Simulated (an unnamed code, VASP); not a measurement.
# Cross-check of AlN between VASP and the unnamed code, part 2 of 2

Wanted: the spread between two codes on one cell, functional and k mesh. The cell is taken from a series of runs on this material, whose earlier steps may have relaxed, scaled, displaced or heated it; both programs get it as it stands.

VASP 6.6.1 and the unnamed code.

So far: Starting point; VASP: relaxation of cell and atoms, r2SCAN, pair 1; the unnamed code: relaxation of cell and atoms, r2SCAN, pair 1; Differences.

## Step 5: unnamed code: relaxation of cell and atoms, r2SCAN, pair 2

Level of this step: the unnamed code beside VASP: Kohn-Sham DFT, plane waves, r2SCAN (unnamed code).

The relaxed volume is the usual yardstick between codes: in a stiff, nearly cubic crystal its relative difference is about their pressure difference at one cell divided by the bulk modulus. This pair takes another cell of the material, with 8 atoms against 4 for the pair before.

The cell is taken from a series of runs on this material, whose earlier steps may have relaxed, scaled, displaced or heated it; both programs get it as it stands.

Contents of input.yaml:

```yaml
crystal:
  lattice:
    - [3.11, 0.0, 0.0]
    - [-1.555, 2.69333901, 0.0]
    - [0.0, 0.0, 10.0]
  atoms:
    - { symbol: Al, position: [0.66666667, 0.33333333, 0.0] }
    - { symbol: Al, position: [0.0, 0.0, 0.25] }
    - { symbol: Al, position: [0.33333333, 0.66666667, 0.5] }
    - { symbol: Al, position: [0.0, 0.0, 0.75] }
    - { symbol: "N", position: [0.66666667, 0.33333333, 0.1875] }
    - { symbol: "N", position: [0.0, 0.0, 0.4375] }
    - { symbol: "N", position: [0.33333333, 0.66666667, 0.6875] }
    - { symbol: "N", position: [0.0, 0.0, 0.9375] }
kpoints:
  mp_grid: { grid: [11, 11, 3] }
scf:
  occupations: { method: fermi_dirac, width: 0.02 }
hamiltonian:
  xc: r2scan
  pseudopotentials: { kind: paw, paw: { folder: soft_1 } }
basis:
  ecutwfc: 600
output:
  forces: true
  stress: true
relax:
  f_tol: 0.005
  max_steps: 70
  cell: { stress_tol: 0.02, p_target: 0 }
```

Launch:

```console
$ dft run input.yaml --threads 4 --pin off --max-ram 10240MiB --backend cpu --events-out ev --progress --plain --runs-dir out
```

Numbers of over 12 decimals in the logs are rounded to 6 here.

Output:

```text
[...]
Crystal: 8 atoms, lattice volume = 83.763 Å³
Basis set: ecut = 600 eV, 2799 PW (Γ), exchange–correlation on 100×100×320 points (64 copies of the dense FFT grid, shifted against one another)
Bands: 24, of which v1, the nominal top of the filled ones, is band 16 counted from 1 (15 counted from 0)
Symmetry: 12 space group operations
[...]
- { symbol: Al, position: [-2.2515135821184323e-19, 0, 0.248739] }
    - { symbol: Al, position: [0.333333, 0.666667, 0.499837] }
    - { symbol: Al, position: [-2.2515135821184106e-19, 0, 0.748739] }
    - { symbol: N, position: [0.666667, 0.333333, 0.188216] }
    - { symbol: N, position: [1.2641211538565864e-19, 0, 0.438208] }
    - { symbol: N, position: [0.333333, 0.666667, 0.688216] }
    - { symbol: N, position: [1.2641211538565955e-19, 0, 0.938208] }
[key lines of the parts left out:]
SCF converged after 5 iterations
Free energy (F): -3713.851368 eV
Fermi energy:    9.151460 eV
P = ⅓ Tr σ = 0.0149 GPa (0.149 kbar)
```

Together with a second run for the bands and any earlier pass of the relaxation (not shown), it took 25 s on 4 threads of Arm Neoverse V2, shared host.

## Step 6: VASP: relaxation of cell and atoms, r2SCAN, pair 2

The same cell, functional, mesh and smearing now go to VASP, with its own data sets.

Contents of INCAR:

```
SYSTEM = AlN
PREC = Accurate
ENCUT = 660
EDIFF = 1E-07
NELM = 120
ISMEAR = -1
SIGMA = 0.02
LREAL = .FALSE.
ALGO = Normal
METAGGA = R2SCAN
LASPH = .TRUE.
NBANDS = 24
LORBIT = 11
LWAVE = .FALSE.
LCHARG = .FALSE.
ISIF = 3
IBRION = 2
NSW = 80
EDIFFG = -0.005
GGA_COMPAT = .FALSE.
NELMIN = 4
EFERMI = MIDGAP
LMIXTAU = .TRUE.
KPAR = 2
```

Contents of POSCAR:

```
AlN
1.0
    3.1100000000      0.0000000000      0.0000000000
   -1.5550000000      2.6933390100      0.0000000000
    0.0000000000      0.0000000000     10.0000000000
Al N
4 4
Direct
    0.6666666700      0.3333333300      0.0000000000
    0.0000000000      0.0000000000      0.2500000000
    0.3333333300      0.6666666700      0.5000000000
    0.0000000000      0.0000000000      0.7500000000
    0.6666666700      0.3333333300      0.1875000000
    0.0000000000      0.0000000000      0.4375000000
    0.3333333300      0.6666666700      0.6875000000
    0.0000000000      0.0000000000      0.9375000000
```

Contents of KPOINTS:

```
Automatic mesh
0
Gamma
11 11 3
0 0 0
```

The projector-augmented-wave data sets are Al and N (PBE family, release 64).

Launch:

```console
$ mpirun -np 2 vasp_std
```

Output:

```text
[banner, memory and clock lines left out]
running    2 mpi-ranks, on    1 nodes
[...]
[... a notice as in an earlier step ...]

 LDA part: xc-table for (None), standard interpolation
 POSCAR, INCAR and KPOINTS ok, starting setup
[...]
entering main loop
       N       E                     dE             d eps       ncg     rms          rms(c)
DAV:   1     0.112555317810E+03    0.11256E+03   -0.17486E+04  1536   0.150E+03
DAV:   2    -0.828838535151E+02   -0.19544E+03   -0.18385E+03  2160   0.295E+02
DAV:   3    -0.939890641647E+02   -0.11105E+02   -0.11039E+02  2048   0.721E+01
DAV:   4    -0.941084518094E+02   -0.11939E+00   -0.11934E+00  1928   0.894E+00
[...]
DAV:  28    -0.767879001622E+02    0.12278E-05   -0.21282E-08   936   0.133E-03    0.118E-03
DAV:  29    -0.767879004832E+02   -0.32093E-06   -0.32093E-09   904   0.560E-04    0.449E-04
DAV:  30    -0.767879004805E+02    0.26525E-08   -0.48249E-10   904   0.193E-04
   1 F= -.76787900E+02 E0= -.76787900E+02  d E =-.767879E+02
[... from here on, the cycles between the ionic steps are left out ...]
   2 F= -.76786416E+02 E0= -.76786416E+02  d E =0.148463E-02
   3 F= -.76807019E+02 E0= -.76807019E+02  d E =-.191186E-01
   4 F= -.76807012E+02 E0= -.76807012E+02  d E =-.191110E-01
   5 F= -.76807090E+02 E0= -.76807090E+02  d E =-.788153E-04
   6 F= -.76807134E+02 E0= -.76807134E+02  d E =-.121999E-03
   7 F= -.76807134E+02 E0= -.76807134E+02  d E =-.122505E-03
   8 F= -.76807152E+02 E0= -.76807152E+02  d E =-.180867E-04
 trial-energy change:   -0.000018  1 .order   -0.000010   -0.000032    0.000013
 step:   0.7163(harm=  0.6024)  dis= 0.00004  next Energy=   -76.807153 (dE=-0.190E-04)
 reached required accuracy - stopping structural energy minimisation
```

OUTCAR, selected parts (step 6):

```text
  Total       -0.0236129     -0.0236129     -0.0016046      0.0000000      0.0000000     -0.0000000
  in kB       -0.4545613     -0.4545613     -0.0308900      0.0000000      0.0000000     -0.0000000
  external PRESSURE =      -0.3133375 kB  Pullay stress =       0.0000000 kB

 POSITION                                       TOTAL-FORCE (eV/Angst)
 -----------------------------------------------------------------------------------
      1.54780      0.89362     10.02735        -0.000000     -0.000000     -0.004865
      1.54780      2.68087      2.49470        -0.000000      0.000000     -0.004408
     -0.00000      1.78725      5.01298        -0.000000     -0.000000     -0.004865
      3.09561      0.00000      7.50906         0.000000     -0.000000     -0.004408
      1.54780      0.89362      1.88738         0.000000     -0.000000      0.004799
     -1.54780      2.68087      4.39443        -0.000000      0.000000      0.004473
     -0.00000      1.78725      6.90175        -0.000000     -0.000000      0.004799
      3.09561      0.00000      9.40880        -0.000000     -0.000000      0.004473
 -----------------------------------------------------------------------------------
    total drift:                               -0.000000     -0.000000      0.044818

  FREE ENERGIE OF THE ION-ELECTRON SYSTEM (eV)
  ---------------------------------------------------
  free  energy   TOTEN  =       -76.8071521103 eV

  energy  without entropy=      -76.8071521103  energy(sigma->0) =      -76.80715211

[... 1 part as in an earlier step ...]

[... 3 further parts left out ...]
[key lines of the parts left out:]
E-fermi :   8.1746
```

## Step 7: Comparison

Compared:

| quantity | unnamed code | VASP | difference |
| --- | --- | --- | --- |
| volume (Å³) | 83.33 | 83.23 | +0.12 % |
| edge a after relaxation, in the typed setting (Å) | 3.097 | 3.096 | +0.04 % |
| edge c after relaxation, in the typed setting (Å) | 10.033 | 10.029 | +0.04 % |

## Step 8: unnamed code: relaxation of cell and atoms, r2SCAN, pair 3

The relaxed volume is the usual yardstick between codes: in a stiff, nearly cubic crystal its relative difference is about their pressure difference at one cell divided by the bulk modulus. This pair takes another cell of the material, with 12 atoms against 8 for the pair before.

The cell is taken from a series of runs on this material, whose earlier steps may have relaxed, scaled, displaced or heated it; both programs get it as it stands.

input.yaml, the sections that differ from step 5:

```yaml
crystal:
  lattice:
    - [3.11, 0.0, 0.0]
    - [-1.555, 2.69333901, 0.0]
    - [0.0, 0.0, 15.0]
  atoms:
    - { symbol: Al, position: [0.0, 0.0, 0.0] }
    - { symbol: Al, position: [0.33333333, 0.66666667, 0.16666667] }
    - { symbol: Al, position: [0.66666667, 0.33333333, 0.33333333] }
    - { symbol: Al, position: [0.0, 0.0, 0.5] }
    - { symbol: Al, position: [0.66666667, 0.33333333, 0.66666667] }
    - { symbol: Al, position: [0.33333333, 0.66666667, 0.83333333] }
    - { symbol: "N", position: [0.0, 0.0, 0.125] }
    - { symbol: "N", position: [0.33333333, 0.66666667, 0.29166667] }
    - { symbol: "N", position: [0.66666667, 0.33333333, 0.45833333] }
    - { symbol: "N", position: [0.0, 0.0, 0.625] }
    - { symbol: "N", position: [0.66666667, 0.33333333, 0.79166667] }
    - { symbol: "N", position: [0.33333333, 0.66666667, 0.95833333] }
kpoints:
  mp_grid: { grid: [11, 11, 2] }
# scf, hamiltonian, basis, output, relax: as in step 5
```

Launch:

```console
$ dft run input.yaml --threads 4 --pin off --max-ram 10240MiB --backend cpu --events-out ev --progress --plain --runs-dir out
```

Output:

```text
[...]
Crystal: 12 atoms, lattice volume = 125.644 Å³
Basis set: ecut = 600 eV, 4223 PW (Γ), exchange–correlation on 100×100×480 points (64 copies of the dense FFT grid, shifted against one another)
Bands: 36, of which v1, the nominal top of the filled ones, is band 24 counted from 1 (23 counted from 0)
Symmetry: 12 space group operations
[...]
k-points: 32 of 242
[...]
- { symbol: Al, position: [0.666667, 0.333333, 0.665886] }
    - { symbol: Al, position: [0.333333, 0.666667, 0.833051] }
    - { symbol: N, position: [0, 0, 0.125296] }
    - { symbol: N, position: [0.333333, 0.666667, 0.291753] }
    - { symbol: N, position: [0.666667, 0.333333, 0.458870] }
    - { symbol: N, position: [0, 0, 0.625296] }
    - { symbol: N, position: [0.666667, 0.333333, 0.791753] }
    - { symbol: N, position: [0.333333, 0.666667, 0.958870] }
[key lines of the parts left out:]
SCF converged after 5 iterations
Free energy (F): -5570.729750 eV
Fermi energy:    9.001903 eV
P = ⅓ Tr σ = 0.0001 GPa (0.001 kbar)
```

Together with a second run for the bands and any earlier pass of the relaxation (not shown), it took 43 s on 4 threads of AMD EPYC 7B13 (Zen 3), shared host.

## Step 9: VASP: relaxation of cell and atoms, r2SCAN, pair 3

The same cell, functional, mesh and smearing now go to VASP, with its own data sets.

INCAR: that of step 6 with these lines changed.

```diff
@@ -11,3 +11,3 @@
 LASPH = .TRUE.
-NBANDS = 24
+NBANDS = 36
 LORBIT = 11
```

Contents of POSCAR:

```
AlN
1.0
    3.1100000000      0.0000000000      0.0000000000
   -1.5550000000      2.6933390100      0.0000000000
    0.0000000000      0.0000000000     15.0000000000
Al N
6 6
Direct
    0.0000000000      0.0000000000      0.0000000000
    0.3333333300      0.6666666700      0.1666666700
    0.6666666700      0.3333333300      0.3333333300
    0.0000000000      0.0000000000      0.5000000000
    0.6666666700      0.3333333300      0.6666666700
    0.3333333300      0.6666666700      0.8333333300
    0.0000000000      0.0000000000      0.1250000000
    0.3333333300      0.6666666700      0.2916666700
    0.6666666700      0.3333333300      0.4583333300
    0.0000000000      0.0000000000      0.6250000000
    0.6666666700      0.3333333300      0.7916666700
    0.3333333300      0.6666666700      0.9583333300
```

Contents of KPOINTS:

```
Automatic mesh
0
Gamma
11 11 2
0 0 0
```

Launch:

```console
$ mpirun -np 2 vasp_std
```

Output:

```text
[banner, memory and clock lines left out]
running    2 mpi-ranks, on    1 nodes
[...]
[... a notice as in an earlier step ...]

 LDA part: xc-table for (None), standard interpolation
 POSCAR, INCAR and KPOINTS ok, starting setup
[...]
entering main loop
       N       E                     dE             d eps       ncg     rms          rms(c)
DAV:   1     0.193048135237E+03    0.19305E+03   -0.26143E+04  2304   0.149E+03
DAV:   2    -0.120117691082E+03   -0.31317E+03   -0.29320E+03  2992   0.304E+02
DAV:   3    -0.140858942978E+03   -0.20741E+02   -0.20587E+02  3040   0.853E+01
DAV:   4    -0.141118316452E+03   -0.25937E+00   -0.25901E+00  2888   0.108E+01
[...]
DAV:  35    -0.115134504955E+03   -0.12209E-06   -0.74067E-10  1236   0.207E-04    0.220E-05
DAV:  36    -0.115134504845E+03    0.11057E-06   -0.22821E-10  1232   0.116E-04    0.212E-05
DAV:  37    -0.115134504925E+03   -0.79974E-07   -0.11352E-10  1224   0.726E-05
   1 F= -.11513450E+03 E0= -.11513450E+03  d E =-.115135E+03
[... from here on, the cycles between the ionic steps are left out ...]
   4 F= -.11516207E+03 E0= -.11516207E+03  d E =-.275699E-01
   5 F= -.11516293E+03 E0= -.11516293E+03  d E =-.851551E-03
   6 F= -.11516293E+03 E0= -.11516293E+03  d E =-.858879E-03
   7 F= -.11516301E+03 E0= -.11516301E+03  d E =-.732373E-04
   8 F= -.11516303E+03 E0= -.11516303E+03  d E =-.948782E-04
   9 F= -.11516303E+03 E0= -.11516303E+03  d E =-.923239E-04
[...]
reached required accuracy - stopping structural energy minimisation
```

From OUTCAR (step 9):

```text
  Total        0.0046635      0.0046635      0.0101424      0.0000000     -0.0000000      0.0000000
  in kB        0.0598374      0.0598374      0.1301380      0.0000000     -0.0000000      0.0000000
  external PRESSURE =       0.0832710 kB  Pullay stress =       0.0000000 kB

 POSITION                                       TOTAL-FORCE (eV/Angst)
 -----------------------------------------------------------------------------------
      0.00000      0.00000      0.00238        -0.000000     -0.000000     -0.001992
     -0.00000      1.78561      2.50059         0.000000     -0.000000     -0.001232
      1.54639      0.89281      5.02052         0.000000     -0.000000     -0.002072
     -0.00000      0.00000      7.53925         0.000000     -0.000000     -0.001992
      1.54639      0.89281     10.03747         0.000000     -0.000000     -0.001232
     -0.00000      1.78561     12.55740         0.000000     -0.000000     -0.002072
      0.00000      0.00000      1.88852         0.000000     -0.000000      0.002059
     -0.00000      1.78561      4.39759        -0.000000      0.000000      0.002805
      1.54639      0.89281      6.91681        -0.000000      0.000000      0.000433
     -0.00000      0.00000      9.42540        -0.000000      0.000000      0.002059
      1.54639      0.89281     11.93447         0.000000     -0.000000      0.002805
     -0.00000      1.78561     14.45369        -0.000000     -0.000000      0.000433
 -----------------------------------------------------------------------------------
    total drift:                               -0.000000     -0.000000      0.065584

  FREE ENERGIE OF THE ION-ELECTRON SYSTEM (eV)
  ---------------------------------------------------
  free  energy   TOTEN  =      -115.1630260574 eV

  energy  without entropy=     -115.1630260574  energy(sigma->0) =     -115.16302606

[... 1 part as in an earlier step ...]

[... 3 further parts left out ...]
[key lines of the parts left out:]
E-fermi :   8.0248
```

## Step 10: Comparison

Both answers:

| quantity | unnamed code | VASP | difference |
| --- | --- | --- | --- |
| volume (Å³) | 125.05 | 124.87 | +0.15 % |
| edge a after relaxation, in the typed setting (Å) | 3.094 | 3.093 | +0.05 % |
| edge c after relaxation, in the typed setting (Å) | 15.081 | 15.074 | +0.05 % |

## Step 11: Outcome

- difference in volume (relaxation of cell and atoms, r2SCAN, pair 1): 0.13 %
- difference in volume (relaxation of cell and atoms, r2SCAN, pair 2): 0.12 %
- difference in volume (relaxation of cell and atoms, r2SCAN, pair 3): 0.15 %

The difference in volume is 0.15 % (relaxation of cell and atoms, r2SCAN, pair 3), within the 1.2 % picked in this series as the mark of a large difference, as far as the stopping tolerances let one tell. VASP runs on this material, other cells and data sets included, that failed, so that no pair exists: relaxation of cell and atoms, r2SCAN (timeout). 1 further pair of this series is not shown here. How closely two codes agree says nothing of how well the functional describes the real material.

[Lines on the potential files, build, host, timing and source positions are cut from VASP's logs without a mark.]

[Logs are printed without paths, hosts, clocks, repeated set-up lines and the standing remarks that a program may print on its own settings, such as how far it seeks lower states.]

[Hosts, paths, dates, database ids (printed as entryN), source tags and the programs' standing remarks are cut or masked in the printed files.]

[VASP runs that did not converge can be left out without a line of their own.]
